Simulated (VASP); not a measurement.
A convergence study with VASP on HfN (space group no. 225 when undisturbed): a few settings are varied, all else stays as given below, so the limit is that of these other settings. One atom is moved off its site, so that forces are finite.

```yaml
crystal:
  lattice:
    - [0.00000, 2.24870, 2.24870]
    - [2.24870, 0.00000, 2.24870]
    - [2.24870, 2.24870, 0.00000]
  atoms:
    - { symbol: Hf, position: [0.01112, 0.01112, 0.98888] }
    - { symbol: N, position: [0.50000, 0.50000, 0.50000] }
```

Computed with PBEsol GGA, VASP's PBE PAW potentials (set 64) (plane waves; VASP). The last row used: 400 eV cut-off, 15×15×15 Γ-centred mesh, tetrahedra with Blöchl corrections, potentials Hf_pv N.

```tsv
setting	E (eV/atom)	pressure (GPa)	largest force (eV/Å)	irreducible k-points
5×5×5 mesh	(withheld)	(withheld)	(withheld)	18
7×7×7 mesh	(withheld)	(withheld)	(withheld)	40
8×8×8 mesh	-11.4919	-4.33	0.548	59
10×10×10 mesh	-11.4884	-4.31	0.570	102
12×12×12 mesh	-11.4885	-4.29	0.582	163
15×15×15 mesh	-11.4888	-4.30	0.593	288
```

Complete the blanks.

- 7×7×7 mesh, E (eV/atom): -11.4858
- 7×7×7 mesh, pressure (GPa): -4.16
- 7×7×7 mesh, largest force (eV/Å): 0.543
- 5×5×5 mesh, E (eV/atom): -11.5160
- 5×5×5 mesh, pressure (GPa): -4.72
- 5×5×5 mesh, largest force (eV/Å): 0.578

Left out are rungs that failed or repeat a setting and relaxations that didn't move; long series are thinned to 24 rows.

The structure is a typed HfN crystal (space group no. 225). The cell was not relaxed at this level, it is distorted from the ideal structure. The electron count is odd and the run is not spin-polarised, which forces a metal. In metals, tetrahedra with Blöchl corrections are not variational in the occupations, so the forces and pressures here are inexact and a finer mesh alone need not bring them to the right limit; the energies are not affected in this way.
